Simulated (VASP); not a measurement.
These are optB88-vdW, VASP's PBE PAW potentials (set 64) (plane waves; VASP) values and carry that method's errors.

Input for VASP

POSCAR:
```
MnAs
1
    1.8291337948    -3.1681521923     0.0000000000
    1.8291337948     3.1681521923     0.0000000000
    0.0000000000     0.0000000000     5.4944431018
Mn As
2 2
Direct
  0.0000000000   0.0000000000   0.5000000000
  0.0000000000   0.0000000000   0.0000000000
  0.3333330000   0.6666670000   0.2500000000
  0.6666670000   0.3333330000   0.7500000000
```

### INCAR
```
LASPH = .TRUE.   ! aspherical one-centre terms
LMAXMIX = 4
LORBIT = 10
IBRION = 2   ! conjugate gradients
PREC = Accurate
LREAL = .FALSE.   ! projection in real space or not
GGA = BO
LCHARG = .FALSE.
ENCUT = 520
LWAVE = .FALSE.
ISIF = 4   ! ions and shape, fixed volume
NELM = 100
ISMEAR = 1
SYSTEM = MnAs
ALGO = Normal   ! blocked Davidson
PARAM1 = 0.1833333333
NSW = 30   ! most ionic steps
EDIFFG = -0.01
MAGMOM = 2*2.8 2*-0.1
EDIFF = 1E-7   ! SCF stop (eV)
SIGMA = 0.1   ! width (eV)
ISPIN = 2   ! spin-polarised
LUSE_VDW = .TRUE.
PARAM2 = 0.22
AGGAC = 0.0
```

File KPOINTS:
```
K-points
0
Gamma
10 10 6
0 0 0
```

POTCAR, in this order: Mn_pv As (PBE.64 set). Program: vasp_std.

Task: Predict the energy per atom (σ→0), cell moment, band gap (on the k-mesh).

Result: 
- energy per atom (σ→0) = -4.547 eV/atom
- cell moment = 5.45 μB
- band gap (on the k-mesh) = none (metal, semimetal or under 0.01 eV)

OSZICAR:
```
...
DAV:   2    -0.181872339225E+02    0.14082E-03   -0.28397E-04  6255   0.174E-01    0.599E-02
DAV:   3    -0.181872046067E+02    0.29316E-04   -0.15076E-04  5944   0.139E-01    0.493E-02
DAV:   4    -0.181871843739E+02    0.20233E-04   -0.51598E-05  5995   0.773E-02    0.127E-02
DAV:   5    -0.181871854068E+02   -0.10329E-05   -0.30134E-06  5727   0.130E-02    0.563E-03
DAV:   6    -0.181871846438E+02    0.76301E-06   -0.32821E-07  4825   0.564E-03    0.223E-03
DAV:   7    -0.181871840471E+02    0.59672E-06   -0.73262E-08  2865   0.281E-03    0.107E-03
DAV:   8    -0.181871840329E+02    0.14196E-07   -0.16659E-08  2823   0.143E-03
   2 F= -.18187184E+02 E0= -.18187285E+02  d E =-.481344E-04  mag=     5.4518
```

The compound is MnAs in the NiAs type structure. This run relaxes it. Symmetry was kept, so distortions that lower it aren't found.
